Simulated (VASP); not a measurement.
**Sb (relaxed from the trigonal-Se structure, space group R-3m): computed properties**

All values below come from PBEsol GGA, VASP's PBE PAW potentials (set 64) (plane waves; VASP).

```yaml
space_group: R-3m (166)
cell: a = b = 4.343 Å, c = 5.278 Å, α = β = 90.00°, γ = 120.00°
volume_per_atom: 28.74 Å^3/atom
band gap (over mesh and band path): none (metal, semimetal or under 0.01 eV)
density: 7.04 g/cm³
```

```yaml
crystal:
  lattice:
    - [4.34309, 0.00000, 0.00000]
    - [-2.17154, 3.76122, 0.00000]
    - [0.00000, 0.00000, 5.27800]
  atoms:
    - { symbol: Sb, position: [0.33334, 0.00000, 0.83333] }
    - { symbol: Sb, position: [0.00000, 0.33334, 0.16667] }
    - { symbol: Sb, position: [0.66666, 0.66666, 0.50000] }
```

The chains of the starting structure have merged: each atom now has six equal nearest neighbours, in a slightly distorted simple cubic lattice. This isn't the layered A7 structure of ordinary antimony, which has the same space group. Unless said otherwise, spin-orbit coupling is left out, though it shifts the bands of the heavy elements here.

The structure was generated: Sb was put into the trigonal-Se type (P3_121), which need not be its known phase. It was relaxed first, which changed the volume by -34 %. The relaxed cell has space group R-3m. Symmetry was kept, so distortions that lower it aren't found.
